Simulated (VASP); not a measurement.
Input:

```xyz
3
Lattice="2.0420 -3.5369 0.0000 2.0420 3.5369 0.0000 0.0000 0.0000 5.3829" Properties=species:S:1:pos:R:3 pbc="T T T"
Te     2.0420     1.1790     1.3632
Te     2.0420    -1.1790     4.0197
Pt     2.0420    -3.5369     0.0000
```

Calculation: PBE GGA, VASP's PBE PAW potentials (set 64) (plane waves; VASP). Settings: 480 eV cut-off, 8×8×6 Γ-centred mesh, first-order Methfessel-Paxton smearing of 0.10 eV, potentials Te Pt.

Each relaxation starts from this cell; other phases were not tried.

### Question
The cell is relaxed at 2 GPa. What happens?

### Answer
The volume per atom goes from 25.92 to 24.69 Å³ (-4.8 %), and the cell becomes a = b = 4.072 Å, c = 5.159 Å, α = β = 90.00°, γ = 120.00°, space group P-3m1.

### Question
The cell is relaxed at 5 GPa. What happens?

### Answer
The volume per atom goes from 25.92 to 23.74 Å³ (-8.4 %), and the cell becomes a = 4.0420 Å, b = 4.0420 Å, c = 5.0339 Å, α = 90.00°, β = 90.00°, γ = 120.00°, space group P-3m1.

Failed runs are left out, and for metals the shear rows, which the mesh's noise covers.

The compound is PtTe2 in the 1T layered structure.
